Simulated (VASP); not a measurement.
# Ca2Si3H2Ir3W3Cl2 (an interface model) in VASP: a series of runs

The runs below take Ca2Si3H2Ir3W3Cl2 (an interface model) through single point, with PBE.

Program: VASP 6.6.1. These are calculated values, not measurements. Logs are shortened: lines on timing, memory, paths and dates and some standing lists are left out, and cuts for length are marked.

**1. Starting point**

The cell holds a interface, 15 atoms: a = 7.344 Å, b = 3.663 Å, c = 9.253 Å, α = 92.22°, β = 93.83°, γ = 85.59°.

The cell was built by a generator and needn't be a form met in nature.

**2. Single point, PBE**

Input file INCAR:

```
SYSTEM = Ca2Si3H2Ir3W3Cl2
ALGO     = Fast           ! electronic algorithm
EDIFF    = 1E-6           ! SCF threshold, eV
ENCUT    = 520            ! plane-wave cutoff, eV
GGA      = PE             ! functional
ISIF     = 2              ! what is computed and relaxed
ISMEAR   = 0              ! smearing method
LASPH    = .TRUE.         ! aspherical terms in the spheres
LCHARG   = .FALSE.        ! write CHGCAR
LREAL    = Auto         
LWAVE    = .FALSE.        ! write WAVECAR
NBANDS   = 72             ! bands
NELM     = 100            ! most SCF steps
PREC     = Accurate       ! precision mode
SIGMA    = 0.1            ! smearing width, eV
```

Input file KPOINTS:

```
k-points
0
G
  2 4 2
  0 0 0
```

Input file POSCAR:

```
Ca2Si3H2Ir3W3Cl2
1.0
    7.3345520000      0.2750070000     -0.2388950000
    0.1426800000      3.6593610000     -0.0688370000
   -0.3107350000     -0.1725800000      9.2460310000
Cl H Ca W Ir Si
2 2 2 3 3 3
Direct
    0.7424006682      0.4373554062      0.1068182706
    0.3764700609      0.9638664516      0.1861061779
    0.9978044120      0.9547613133      0.2414040565
    0.0889554767      0.4554773711      0.0326196953
    0.1305415217      0.4678316569      0.3147917030
    0.7387797171      0.9404956260      0.3656368530
    0.3584364771      0.8567907100      0.7009795429
    0.8864198247      0.8313613103      0.6446970254
    0.7823733997      0.8501045074      0.9373591476
    0.5630952571      0.3437365513      0.5153161864
    0.0473651654      0.3305702602      0.8068934407
    0.4230028000      0.3483503767      0.9334019807
    0.1727786486      0.3277506889      0.5701496490
    0.6648840643      0.3364578872      0.7472397865
    0.1838345966      0.8365812341      0.9213439700
```

Potentials or basis: VASP PAW PBE potentials, release 64 (Cl, H, Ca_sv, W_sv, Ir, Si).

On the command line:

```bash
cat potpaw_PBE.64/Cl/POTCAR potpaw_PBE.64/H/POTCAR potpaw_PBE.64/Ca_sv/POTCAR potpaw_PBE.64/W_sv/POTCAR potpaw_PBE.64/Ir/POTCAR potpaw_PBE.64/Si/POTCAR > POTCAR
mpirun -np 1 vasp_std > vasp.out
```

OUTCAR:

```text
SYSTEM = Ca2Si3H2Ir3W3Cl2
   EDIFF = 1E-6
   ENCUT = 520
   GGA = PE
   ISIF = 2
   ISMEAR = 0
   LASPH = .TRUE.
   LREAL = Auto
   NELM = 100
   PREC = Accurate

 ion  position               nearest neighbor table
   1  0.742  0.437  0.107-   9 2.27   9 2.62  12 2.79
   2  0.376  0.964  0.186-   5 2.77  15 2.79  12 2.83
   3  0.998  0.955  0.241-
   4  0.089  0.455  0.033-  15 1.96  11 2.13
   5  0.131  0.468  0.315-  13 2.43   2 2.77
   6  0.739  0.940  0.366-  10 2.36   8 2.76  10 3.04
   7  0.358  0.857  0.701-  13 2.42  15 2.49  13 2.66  12 2.79  14 2.86  12 2.89  10 2.90  11 2.96
                            14 2.96  10 3.06  11 3.32   8 3.48
   8  0.886  0.831  0.645-  14 2.56  11 2.58  11 2.62  14 2.76   6 2.76  13 2.79   9 2.86  13 3.01
                            10 3.11  10 3.22  15 3.25   7 3.48
   9  0.782  0.850  0.937-   1 2.27  14 2.61   1 2.62  14 2.68   8 2.86  11 2.90  15 2.96  11 3.06
                            12 3.09  12 3.33
  10  0.563  0.344  0.515-  14 2.23   6 2.36   7 2.90  13 2.95   6 3.04   7 3.06   8 3.11   8 3.22

  11  0.047  0.331  0.807-   4 2.13  15 2.26  15 2.36  13 2.43   8 2.58   8 2.62  14 2.82   9 2.90
                            12 2.93   7 2.96   9 3.06   7 3.32
  12  0.423  0.348  0.933-  15 2.41  14 2.55  15 2.66   1 2.79   7 2.79   2 2.83   7 2.89  11 2.93
                             9 3.09   9 3.33
  13  0.173  0.328  0.570-   7 2.42  11 2.43   5 2.43   7 2.66   8 2.79  10 2.95   8 3.01
  14  0.665  0.336  0.747-  10 2.23  12 2.55   8 2.56   9 2.61   9 2.68   8 2.76  11 2.82   7 2.86
                             7 2.96
  15  0.184  0.837  0.921-   4 1.96  11 2.26  11 2.36  12 2.41   7 2.49  12 2.66   2 2.79   9 2.96
                             8 3.25

  LATTYP: Found a triclinic cell.
 ALAT       =    15.4080039016
 B/A-ratio  =     1.1645849489
 C/A-ratio  =     0.8879035593
 COS(alpha) =     0.0041497889
 COS(beta)  =     0.6387846242
 COS(gamma) =     0.7692433881

  Lattice vectors:

 A1 = ( -14.8117840000,  -4.2093750000,   0.5466270000)
 A2 = ( -14.8371590000,   2.9367670000,   9.6549840000)
 A3 = (  -7.3091770000,  -7.4211490000,  -8.8694620000)

Analysis of symmetry for initial positions (statically):
=====================================================================
 Subroutine PRICEL returns:
 Original cell was already a primitive cell.

 Routine SETGRP: Setting up the symmetry group for a
 triclinic supercell.

 Subroutine GETGRP returns: Found  1 space group operations
 (whereof  1 operations were pure point group operations)
 out of a pool of  2 trial point group operations.

The static configuration has the point symmetry C_1 .

Analysis of symmetry for dynamics (positions and initial velocities):
=====================================================================
[... 147 lines left out ...]
   LORBIT       =      0    0 simple, 1 ext, 2 COOP (PROOUT), +10 PAW based schemes
   GGA     = PE    functional components
   LHFCALC =     F    Hartree Fock is set to
   AEXX    =    0.0000 exact exchange contribution
   IVDW    =     0    specifies the selected vdW correction
   LEPSILON=     F    determine dielectric tensor
   LRPA    =     F    only Hartree local field effects (RPA)
 non-spin polarized calculation
 RMM-DIIS sequential band-by-band and
 Gauss-broadening in eV      SIGMA  =   0.10
  energy-cutoff  :      520.00
  volume of cell :      247.45
 maximum number of plane-waves:      6690
 NGX is ok and might be reduce to    56
   NGX = 27   NGY = 13   NGZ = 35

 number of electron     116.9999995 magnetization

 Free energy of the ion-electron system (eV)
  ---------------------------------------------------
  ext. energy  EPLUGINS =         0.00000000
  ---------------------------------------------------
  free energy    TOTEN  =       -91.72976547 eV

  energy without entropy =      -91.66457359  energy(sigma->0) =      -91.69716953

 E-fermi :   7.1546     XC(G=0): -11.1143

 val. band max:        7.1350674369   @ k =   0.5000   0.5000   0.0000
 cond. band min:       7.1581508044   @ k =   0.0000   0.2500   0.5000
 fundamental gap:      0.0230833676
 Fermi energy:         7.1545778019

 k-point     1 :       0.0000    0.0000    0.0000
  band No.  band energies     occupation
      1     -67.5636      2.00000
      2     -67.3817      2.00000
      3     -67.3656      2.00000
      4     -33.4816      2.00000
      5     -33.1526      2.00000
      6     -31.9736      2.00000
[... 865 lines left out ...]
     69       9.3582      0.00000
     70       9.5212      0.00000
 [bands above 70 left out]

------------------------ aborting loop because EDIFF is reached ----------------------------------------

  FORCE on cell =-STRESS in cart. coord.  units (eV):
  Direction    XX          YY          ZZ          XY          YZ          ZX
  --------------------------------------------------------------------------------------
  -------------------------------------------------------------------------------------
  Total      -10.8512373      4.4366504     17.0219635     -6.7336005     -2.7921836      4.8475599
  in kB      -70.2586228     28.7260279    110.2122901    -43.5981153    -18.0785809     31.3865481
  external PRESSURE =      22.8932318 kB  Pullay stress =       0.0000000 kB

 VOLUME and BASIS-vectors are now :
 -----------------------------------------------------------------------------
  energy-cutoff  :      520.00
  volume of cell :      247.45
      direct lattice vectors                 reciprocal lattice vectors
     7.334552000  0.275007000 -0.238895000     0.136684061 -0.005244799  0.004495699
     0.142680000  3.659361000 -0.068837000    -0.010109028  0.273755639  0.004769995
    -0.310735000 -0.172580000  9.246031000     0.003456322  0.001902607  0.108306186

 POSITION                                       TOTAL-FORCE (eV/Angst)
 -----------------------------------------------------------------------------------
      5.47439      1.78617      0.78018        -0.278032     -1.440348      1.936442
      2.84093      3.59855      1.56446         0.205185      0.320247      1.012212
      7.37966      3.72656      1.92794        -0.338461      0.344105      0.467102
      0.70730      1.68559      0.24900        -0.128774      0.654264     -1.318281
      0.92640      1.69354      2.84718         0.749083      0.481059     -3.399445
      5.43919      3.58168      3.13946         0.324296     -1.069827     -3.625708
      2.53340      3.11290      6.33667         1.081114     -0.985839     -0.858528
      6.41978      3.17476      5.69190         0.001682     -0.517471      0.911839
      5.56838      3.16423      8.42143         1.417538      1.763218     -4.126674
      4.01897      1.32378      4.60645        -2.464602      1.956013      2.860198
      0.14384      1.08345      7.42649        -0.887819     -0.522226      2.001328
      2.86220      1.22998      8.50523        -0.141521     -0.685334     -2.259990
      1.13685      1.14848      5.20778        -0.407087     -0.112548      2.452844
      4.69244      1.28511      6.72700         0.106798      0.408919      2.125369
      1.18141      2.95290      8.41727         0.760603     -0.594232      1.821293
 -----------------------------------------------------------------------------------
    total drift:                               -0.001361     -0.002190     -0.001472

  FREE ENERGIE OF THE ION-ELECTRON SYSTEM (eV)
  ---------------------------------------------------
  free  energy   TOTEN  =       -91.7297654728 eV

  energy  without entropy=      -91.6645735889  energy(sigma->0) =      -91.69716953
```

It took 8.9 min on 1 thread of Intel Xeon Platinum 8488C (Sapphire Rapids), shared host; peak memory 0.42 GiB.

What came out:

```
Free energy            : -91.7298 eV
Pressure               : 2.3 GPa
Largest force          : 4.706 eV/Å
Band gap on the k mesh : none (metal or under the smearing width)
```

Forces in eV/Å, atoms in the order of the input:
```
Cl  -0.278 -1.440  1.936
Cl   0.205  0.320  1.012
H   -0.338  0.344  0.467
H   -0.129  0.654 -1.318
Ca   0.749  0.481 -3.399
Ca   0.324 -1.070 -3.626
W    1.081 -0.986 -0.859
W    0.002 -0.517  0.912
W    1.418  1.763 -4.127
Ir  -2.465  1.956  2.860
Ir  -0.888 -0.522  2.001
Ir  -0.142 -0.685 -2.260
Si  -0.407 -0.113  2.453
Si   0.107  0.409  2.125
Si   0.761 -0.594  1.821
```

Stress tensor (GPa, compression positive):
```
-7.03 -4.36  3.14
-4.36  2.87 -1.81
 3.14 -1.81 11.02
```

Levels at points of the mesh, in eV from the Fermi level:
```
           k point  band 56  band 57  band 58  band 59  band 60  band 61  band 62  band 63
(0.00, 0.00, 0.00)    -0.58    -0.47    -0.25    -0.05     0.15     0.30     0.37     0.73
(0.50, 0.00, 0.00)    -0.81    -0.54    -0.36    -0.16     0.19     0.36     0.52     0.65
(0.00, 0.50, 0.00)    -0.78    -0.40    -0.32     0.02     0.15     0.42     0.71     0.74
(0.50, 0.50, 0.00)    -0.69    -0.49    -0.18    -0.02     0.21     0.38     0.44     0.58
(0.00, 0.00, 0.50)    -0.73    -0.40    -0.31    -0.10     0.11     0.29     0.40     0.83
(0.50, 0.00, 0.50)    -0.80    -0.54    -0.36    -0.22     0.12     0.41     0.51     0.94
(0.00, 0.50, 0.50)    -0.70    -0.60    -0.29    -0.05     0.13     0.33     0.45     0.70
(0.50, 0.50, 0.50)    -0.74    -0.59    -0.19    -0.08     0.24     0.29     0.42     0.74
```

Caveat: the k mesh is coarse (spacing up to 0.43 Å⁻¹), so the values aren't converged; an odd number of electrons without spin polarisation forces a metal; a magnetic or distorted state may lie lower.

**3. Single point, PBE**

Input file INCAR:

```
SYSTEM = Ca2Si3H2Ir3W3Cl2
ALGO = Fast ; EDIFF = 1E-6
ENCUT = 520 ; GGA = PE
ISIF = 2 ; ISMEAR = 0
LASPH = .True. ; LCHARG = .True.
LELF = .True. ; LREAL = Auto
LVHAR = .True. ; LWAVE = .False.
NBANDS = 72 ; NELM = 100
PREC = Accurate ; SIGMA = 0.1
```

Input file KPOINTS:

```
k-points
0
Gamma
  2 4 2
  0 0 0
```

Input file POSCAR:

```
Ca2Si3H2Ir3W3Cl2
1.0
    7.3345520000      0.2750070000     -0.2388950000
    0.1426800000      3.6593610000     -0.0688370000
   -0.3107350000     -0.1725800000      9.2460310000
Cl H Ca W Ir Si
2 2 2 3 3 3
Direct
    0.7397466133      0.4380394904      0.1038713900
    0.3745744449      0.9661846865      0.1834810220
    1.0018242500      0.9500969287      0.2537914513
    0.0847989005      0.4850197723      0.0115582934
    0.1309317104      0.4772164035      0.3149103736
    0.7367986862      0.9355618205      0.3627954299
    0.3583696370      0.8593579176      0.7001333151
    0.8866914109      0.8315884021      0.6458599582
    0.7836330806      0.8503523430      0.9367237390
    0.5631294147      0.3445297249      0.5161616043
    0.0466253787      0.3284840101      0.8063441950
    0.4230468744      0.3458846963      0.9346263762
    0.1715967948      0.3261944282      0.5687419675
    0.6636968363      0.3360219903      0.7505449205
    0.1891630597      0.8333539668      0.9223558407
```

Potentials or basis: VASP PAW PBE potentials, release 64 (Cl, H, Ca_sv, W_sv, Ir, Si).

On the command line:

```bash
cat potpaw_PBE.64/Cl/POTCAR potpaw_PBE.64/H/POTCAR potpaw_PBE.64/Ca_sv/POTCAR potpaw_PBE.64/W_sv/POTCAR potpaw_PBE.64/Ir/POTCAR potpaw_PBE.64/Si/POTCAR > POTCAR
mpirun -np 1 vasp_std > vasp.out
```

Run time: 8.4 min. Hardware: 1 thread of Intel Xeon Platinum 8488C (Sapphire Rapids), shared host; peak memory 0.42 GiB.

It converged, with:

```yaml
Free_energy: -92.2151 eV
Pressure: 2.8 GPa
Largest_force: 4.840 eV/Å
Band_gap_on_the_k_mesh: none (metal or under the smearing width)
```

Forces in eV/Å, atoms in the order of the input:
```
Cl  -0.130 -1.533  2.229
Cl   0.144  0.392  1.083
H   -0.519  0.701  0.229
H   -0.375  0.427 -0.955
Ca   0.902  0.155 -3.246
Ca   0.212 -0.953 -3.254
W    1.098 -1.095 -0.945
W   -0.185 -0.421  0.760
W    1.519  1.878 -4.194
Ir  -2.215  1.801  2.938
Ir  -0.658 -0.776  2.145
Ir  -0.083 -0.828 -2.354
Si  -0.381 -0.116  2.499
Si   0.040  0.436  1.656
Si   0.630 -0.069  1.410
```

Stress tensor (GPa, compression positive):
```
-6.84 -4.27  2.87
-4.27  3.49 -2.13
 2.87 -2.13 11.63
```

Levels at points of the mesh, in eV from the Fermi level:
| k point | band 57 | band 58 | band 59 | band 60 | band 61 | band 62 |
| --- | --- | --- | --- | --- | --- | --- |
| (0.00, 0.00, 0.00) | -0.48 | -0.25 | -0.06 | 0.14 | 0.27 | 0.44 |
| (0.50, 0.00, 0.00) | -0.56 | -0.35 | -0.14 | 0.28 | 0.42 | 0.53 |
| (0.00, 0.50, 0.00) | -0.40 | -0.26 | -0.01 | 0.11 | 0.41 | 0.69 |
| (0.50, 0.50, 0.00) | -0.49 | -0.20 | 0.00 | 0.22 | 0.36 | 0.43 |
| (0.00, 0.00, 0.50) | -0.43 | -0.30 | -0.12 | 0.11 | 0.30 | 0.42 |
| (0.50, 0.00, 0.50) | -0.57 | -0.35 | -0.11 | 0.19 | 0.42 | 0.53 |
| (0.00, 0.50, 0.50) | -0.59 | -0.28 | -0.05 | 0.11 | 0.32 | 0.46 |
| (0.50, 0.50, 0.50) | -0.63 | -0.22 | -0.06 | 0.24 | 0.27 | 0.39 |

Caveat: the k mesh is coarse (spacing up to 0.43 Å⁻¹), so the values aren't converged; an odd number of electrons without spin polarisation forces a metal; a magnetic or distorted state may lie lower.

[end of part 1 of 2]
